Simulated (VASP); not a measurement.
# TiCl2 (Fm-3m) in VASP: a series of runs, part 3 of 3

VASP 6.6.1. Earlier steps stand in the parts before.

### 4 Single point, r2SCAN+U

This run uses another cell than the first one, of 20.53 Å³/atom.

File POSCAR:

```
TiCl2
1.0
    0.0000000000      3.1345682126      3.1345682126
    3.1345682126      0.0000000000      3.1345682126
    3.1345682126      3.1345682126      0.0000000000
Ti Cl
1 2
Direct
    0.0000000000      0.0000000000      0.0000000000
    0.2500000000      0.2500000000      0.2500000000
    0.7500000000      0.7500000000      0.7500000000
```

File INCAR.step1:

```
SYSTEM = TiCl2
PREC = Accurate ; ENCUT = 520
ISMEAR = 0 ; SIGMA = 0.05
LREAL = .FALSE. ; LASPH = .TRUE.
NELM = 150 ; LMAXMIX = 4
LDAU = .TRUE. ; LDAUTYPE = 2
LDAUL = 2 -1 ; LDAUU = 4 0
LDAUJ = 0 0 ; NBANDS = 20
GGA = PE ; ALGO = Normal
EDIFF = 1E-4 ; LWAVE = .TRUE.
LCHARG = .FALSE.
```

File INCAR.step2:

```
SYSTEM = TiCl2
PREC = Accurate ; ENCUT = 520
EDIFF = 1E-6 ; ISMEAR = 0
SIGMA = 0.05 ; LREAL = .FALSE.
LASPH = .TRUE. ; NELM = 150
ALGO = Normal ; ISIF = 2
LWAVE = .FALSE. ; LCHARG = .FALSE.
LMAXMIX = 4 ; LDAU = .TRUE.
LDAUTYPE = 2 ; LDAUL = 2 -1
LDAUU = 4 0 ; LDAUJ = 0 0
LDAUPRINT = 1 ; METAGGA = R2SCAN
LMIXTAU = .TRUE. ; NBANDS = 20
ISTART = 1
```

File KPOINTS:

```
regular mesh
0
G
  8 8 8
  0 0 0
```

Potentials or basis: VASP PAW PBE potentials, release 64 (Ti_sv, Cl).

Launch:

```
$ cat potpaw_PBE.64/Ti_sv/POTCAR potpaw_PBE.64/Cl/POTCAR > POTCAR
$ cp INCAR.step1 INCAR
$ mpirun -np 1 vasp_std > vasp.out
$ cp INCAR.step2 INCAR
$ mpirun -np 1 vasp_std > vasp.out
```

OUTCAR:

```text
SYSTEM = TiCl2
   PREC = Accurate
   ENCUT = 520
   EDIFF = 1E-6
   ISMEAR = 0
   LREAL = .FALSE.
   LASPH = .TRUE.
   NELM = 150
   ISIF = 2
   METAGGA = R2SCAN
   ISTART = 1

 ion  position               nearest neighbor table
   1  0.000  0.000  0.000-   2 2.71   3 2.71   3 2.71   3 2.71   3 2.71   2 2.71   2 2.71   2 2.71

   2  0.250  0.250  0.250-   1 2.71   1 2.71   1 2.71   1 2.71
   3  0.750  0.750  0.750-   1 2.71   1 2.71   1 2.71   1 2.71

  LATTYP: Found a face centered cubic cell.
 ALAT       =     6.2691364252

  Lattice vectors:

 A1 = (   0.0000000000,   3.1345682126,   3.1345682126)
 A2 = (   3.1345682126,   0.0000000000,   3.1345682126)
 A3 = (   3.1345682126,   3.1345682126,   0.0000000000)

Analysis of symmetry for initial positions (statically):
=====================================================================
 Subroutine PRICEL returns:
 Original cell was already a primitive cell.

 Routine SETGRP: Setting up the symmetry group for a
 face centered cubic supercell.

 Subroutine GETGRP returns: Found 48 space group operations
 (whereof 48 operations were pure point group operations)
 out of a pool of 48 trial point group operations.

The static configuration has the point symmetry O_h .

Analysis of symmetry for dynamics (positions and initial velocities):
=====================================================================
 Subroutine PRICEL returns:
 Original cell was already a primitive cell.

 Routine SETGRP: Setting up the symmetry group for a
 face centered cubic supercell.

 Subroutine GETGRP returns: Found 48 space group operations
 (whereof 48 operations were pure point group operations)
 out of a pool of 48 trial point group operations.

The dynamic configuration has the point symmetry O_h .

 Subroutine INISYM returns: Found 48 space group operations
 (whereof 48 operations are pure point group operations),
 and found     1 'primitive' translations

----------------------------------------------------------------------------------------

                                     Primitive cell

  volume of cell :      61.5975

  direct lattice vectors                    reciprocal lattice vectors
     0.000000000  3.134568213  3.134568213    -0.159511603  0.159511603  0.159511603
     3.134568213  0.000000000  3.134568213     0.159511603 -0.159511603  0.159511603
     3.134568213  3.134568213  0.000000000     0.159511603  0.159511603 -0.159511603

  length of vectors
     4.432948878  4.432948878  4.432948878     0.276282201  0.276282201  0.276282201

  position of ions in fractional coordinates (direct lattice)
     0.000000000  0.000000000  0.000000000
     0.250000000  0.250000000  0.250000000
     0.750000000  0.750000000  0.750000000

  ion indices of the primitive-cell ions
   primitive index   ion index
                 1           1
                 2           2
                 3           3

----------------------------------------------------------------------------------------

[... 83 lines left out ...]
   EFERMI =   0.00;   METHOD = LEGACY
   ISMEAR =     0;   SIGMA  =   0.05  broadening in eV -4-tet -1-fermi 0-gaus
   EFERMI_NEDOS =   21; number of points for ismear=-14 and -15
   IALGO  =     38    algorithm
   IMIX   =      4    mixing-type and parameters
     AMIX     =   0.40;   BMIX     =  1.00
     AMIX_MAG =   1.60;   BMIX_MAG =  1.00
  volume/ion in A,a.u.               =      20.53       138.56
  Fermi-wavevector in a.u.,A,eV,Ry     =   1.228037  2.320654 20.518614  1.508076
  Thomas-Fermi vector in A             =   2.362978
   LORBIT       =      0    0 simple, 1 ext, 2 COOP (PROOUT), +10 PAW based schemes
 LDA+U is selected, type is set to LDAUTYPE =  2
   angular momentum for each species LDAUL =     2   -1
   U (eV)           for each species LDAUU =   4.0  0.0
   J (eV)           for each species LDAUJ =   0.0  0.0
   METAGGA = R2SCAN    functional components
   LHFCALC =     F    Hartree Fock is set to
   AEXX    =    0.0000 exact exchange contribution
   IVDW    =     0    specifies the selected vdW correction
   LEPSILON=     F    determine dielectric tensor
   LRPA    =     F    only Hartree local field effects (RPA)
 non-spin polarized calculation
 Gauss-broadening in eV      SIGMA  =   0.05
  energy-cutoff  :      520.00
  volume of cell :       61.60
 maximum number of plane-waves:      1678
 NGX is ok and might be reduce to    36
   NGX = 17   NGY = 17   NGZ = 17

atom =   1  type =  1  l = 2

 onsite density matrix

spin component  1

  0.0485 -0.0000 -0.0000  0.0000  0.0000
 -0.0000  0.0485  0.0000  0.0000 -0.0000
 -0.0000  0.0000  0.3802  0.0000 -0.0000
  0.0000  0.0000  0.0000  0.0485  0.0000
  0.0000 -0.0000 -0.0000  0.0000  0.3802

spin component  2

  0.0485 -0.0000 -0.0000  0.0000  0.0000
 -0.0000  0.0485  0.0000  0.0000 -0.0000
 -0.0000  0.0000  0.3802  0.0000 -0.0000
  0.0000  0.0000  0.0000  0.0485  0.0000
  0.0000 -0.0000 -0.0000  0.0000  0.3802

 occupancies and eigenvectors

  o =  0.0485  v =  1.0000  0.0000  0.0000  0.0000  0.0000  0.0000  0.0000  0.0000  0.0000  0.0000      0.0000  0.0000  0.0000  0.0000  0.0000  0.0000  0.0000  0.0000  0.0000  0.0000
  o =  0.0485  v =  0.0000  0.0000  0.0000  0.0000  0.0000  1.0000  0.0000  0.0000  0.0000  0.0000      0.0000  0.0000  0.0000  0.0000  0.0000  0.0000  0.0000  0.0000  0.0000  0.0000
  o =  0.0485  v =  0.0000  0.9419 -0.0000  0.3358 -0.0000  0.0000  0.0000  0.0000  0.0000  0.0000      0.0000  0.0000  0.0000  0.0000  0.0000  0.0000  0.0000  0.0000  0.0000  0.0000
  o =  0.0485  v =  0.0000  0.0000  0.0000  0.0000  0.0000  0.0000  0.9419 -0.0000  0.3358 -0.0000      0.0000  0.0000  0.0000  0.0000  0.0000  0.0000  0.0000  0.0000  0.0000  0.0000
  o =  0.0485  v =  0.0000 -0.3358 -0.0000  0.9419 -0.0000  0.0000  0.0000  0.0000  0.0000  0.0000      0.0000  0.0000  0.0000  0.0000  0.0000  0.0000  0.0000  0.0000  0.0000  0.0000
  o =  0.0485  v =  0.0000  0.0000  0.0000  0.0000  0.0000  0.0000 -0.3358 -0.0000  0.9419 -0.0000      0.0000  0.0000  0.0000  0.0000  0.0000  0.0000  0.0000  0.0000  0.0000  0.0000
  o =  0.3802  v =  0.0000 -0.0000  0.9971  0.0000  0.0760  0.0000  0.0000  0.0000  0.0000  0.0000      0.0000  0.0000  0.0000  0.0000  0.0000  0.0000  0.0000  0.0000  0.0000  0.0000
  o =  0.3802  v =  0.0000  0.0000  0.0000  0.0000  0.0000  0.0000 -0.0000  0.9971  0.0000  0.0760      0.0000  0.0000  0.0000  0.0000  0.0000  0.0000  0.0000  0.0000  0.0000  0.0000
  o =  0.3802  v =  0.0000  0.0000  0.0760  0.0000 -0.9971  0.0000  0.0000  0.0000  0.0000  0.0000      0.0000  0.0000  0.0000  0.0000  0.0000  0.0000  0.0000  0.0000  0.0000  0.0000
  o =  0.3802  v =  0.0000  0.0000  0.0000  0.0000  0.0000  0.0000  0.0000  0.0760  0.0000 -0.9971      0.0000  0.0000  0.0000  0.0000  0.0000  0.0000  0.0000  0.0000  0.0000  0.0000

 number of electron      26.0000000 magnetization

 Free energy of the ion-electron system (eV)
  ---------------------------------------------------
  ext. energy  EPLUGINS =         0.00000000
  ---------------------------------------------------
  free energy    TOTEN  =       -25.94251091 eV

  energy without entropy =      -25.92309458  energy(sigma->0) =      -25.93280275

 E-fermi :   6.3879     XC(G=0): -10.2385

 val. band max:        6.3828117461   @ k =   0.3750   0.2500   0.0000
 cond. band min:       6.3926306522   @ k =  -0.3750   0.2500   0.0000
 fundamental gap:      0.0098189061
 Fermi energy:         6.3878915075

 k-point     1 :       0.0000    0.0000    0.0000
  band No.  band energies     occupation
      1     -54.5057      2.00000
      2     -29.7249      2.00000
      3     -29.7249      2.00000
      4     -29.7249      2.00000
      5     -12.5012      2.00000
      6     -10.4844      2.00000
[... 541 lines left out ...]
     19      12.0186      0.00000
     20      14.0928      0.00000

 [... further k-points ...]
[... 5 lines left out ...]
  --------------------------------------------------------------------------------------
  -------------------------------------------------------------------------------------
  Total       -0.1219120     -0.1219120     -0.1219120     -0.0000000      0.0000000     -0.0000000
  in kB       -3.1709838     -3.1709838     -3.1709838     -0.0000000      0.0000000     -0.0000000
  external PRESSURE =      -3.1709838 kB  Pullay stress =       0.0000000 kB

 VOLUME and BASIS-vectors are now :
 -----------------------------------------------------------------------------
  energy-cutoff  :      520.00
  volume of cell :       61.60
      direct lattice vectors                 reciprocal lattice vectors
     0.000000000  3.134568213  3.134568213    -0.159511603  0.159511603  0.159511603
     3.134568213  0.000000000  3.134568213     0.159511603 -0.159511603  0.159511603
     3.134568213  3.134568213  0.000000000     0.159511603  0.159511603 -0.159511603

 POSITION                                       TOTAL-FORCE (eV/Angst)
 -----------------------------------------------------------------------------------
      0.00000      0.00000      0.00000         0.000000      0.000000     -0.000000
      1.56728      1.56728      1.56728        -0.000000     -0.000000     -0.000000
      4.70185      4.70185      4.70185         0.000000      0.000000      0.000000
 -----------------------------------------------------------------------------------
    total drift:                               -0.000000      0.000000      0.000000

  FREE ENERGIE OF THE ION-ELECTRON SYSTEM (eV)
  ---------------------------------------------------
  free  energy   TOTEN  =       -25.9425109129 eV

  energy  without entropy=      -25.9230945781  energy(sigma->0) =      -25.93280275
```

Wall time 69 s (1 thread of Intel Xeon 6975P-C (Granite Rapids), shared host); peak memory 0.22 GiB.

What came out:

```
Free energy            : -25.9425 eV
Pressure               : -0.3 GPa
Band gap on the k mesh : zero (bands 13 and 14 overlap by 0.41 eV)
```

Levels at points of the mesh, in eV from the Fermi level:
| k point | band 10 | band 11 | band 12 | band 13 | band 14 | band 15 | band 16 | band 17 |
| --- | --- | --- | --- | --- | --- | --- | --- | --- |
| (0.00, 0.00, 0.00) | -4.21 | -4.21 | -4.21 | -0.37 | -0.37 | 2.42 | 3.12 | 3.12 |
| (0.50, 0.00, 0.00) | -5.86 | -5.62 | -5.62 | 0.03 | 0.03 | 1.97 | 2.68 | 2.68 |
| (0.50, 0.50, 0.00) | -4.12 | -4.12 | -3.37 | -0.44 | 0.15 | 1.95 | 2.31 | 2.31 |

Eigenvalues of the final occupation matrices:
| site | spin | trace | eigenvalues |
| --- | --- | --- | --- |
| site 1 d | 1 | 0.91 | 0.05 0.05 0.05 0.38 0.38 |
| site 1 d | 2 | 0.91 | 0.05 0.05 0.05 0.38 0.38 |

Caveat: the PAW data sets were made with another functional, which shifts forces and pressure a little; U without spin polarisation on a metal has little footing.

### 5 Overview

```tsv
level	U	cell	smearing	gap on the mesh (eV)	pressure (GPa)
r2SCAN	-	a = 4.348 Å, angles 60.0°, 3 atoms	gaussian 0.02 eV	none	0.1
r2SCAN	-	a = 4.433 Å, angles 60.0°, 3 atoms	gaussian 0.02 eV	none	-3.2
r2SCAN+U	Ti d U = 4.0 eV	a = 4.433 Å, angles 60.0°, 3 atoms	gaussian 0.05 eV	none	-0.3
```

Alike in all rows: task single point; potentials or basis VASP PAW PBE potentials, release 64 (Ti_sv, Cl); no spin polarisation; k mesh 8 × 8 × 8; cutoff (eV) 520.

Caveats: the PAW data sets were made with another functional, which shifts forces and pressure a little; semilocal functionals often make such compounds metallic where correlation or magnetic order opens a gap, which also shifts bond lengths (at least some runs); the cell stands under tension (at least some runs); U without spin polarisation on a metal has little footing (at least some runs).

Absolute energies hang on the potentials; compare differences alone.
